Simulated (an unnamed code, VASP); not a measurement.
PbSeS: VASP beside the unnamed code

```
Pb S Se
1.0
     3.88464    0.00000    0.00000
    -1.94232    3.36419    0.00000
     0.00000    0.00000   32.00000
Pb S Se
1 1 1
Direct
  0.00000 0.00000 0.50172
  0.33333 0.66667 0.54959
  0.66667 0.33333 0.44869
```

The cell was built by a generator and needn't be a form met in nature.

Alike in both runs: functional PBE; dispersion D3(BJ); k mesh 6 × 6 × 1; occupations gaussian, width 0.1 eV; no spin polarisation.

The unnamed code relaxed the structure, and its values are those at the end. VASP's run is a single point on that final structure, the one shown.

|  | VASP | unnamed code |
| --- | --- | --- |
| version | VASP 6.6.1 | unnamed code |
| potentials or method | VASP PAW PBE potentials, release 64 (Pb_d, S, Se) | scalar-relativistic, plane waves, PAW |
| plane-wave cutoff (eV) | 520 | 420 |
| valence electrons in the cell | 26 | 36 |

The unnamed code gave:

```
gap on the k mesh at the Fermi level (eV) : 0.20
least direct gap on the mesh (eV)         : 0.57
rms of the force components (eV/Å)        : 0.001
```

Problem. What did VASP give for the same quantities?

Solution. gap on the k mesh at the Fermi level (eV): 0.20; least direct gap on the mesh (eV): 0.56; rms of the force components (eV/Å): 0.006.

The two sets of potentials don't hold the same shells in valence.

Caveats: spin-orbit coupling is left out, which as a rule narrows the gap of such compounds by several tenths of an eV.
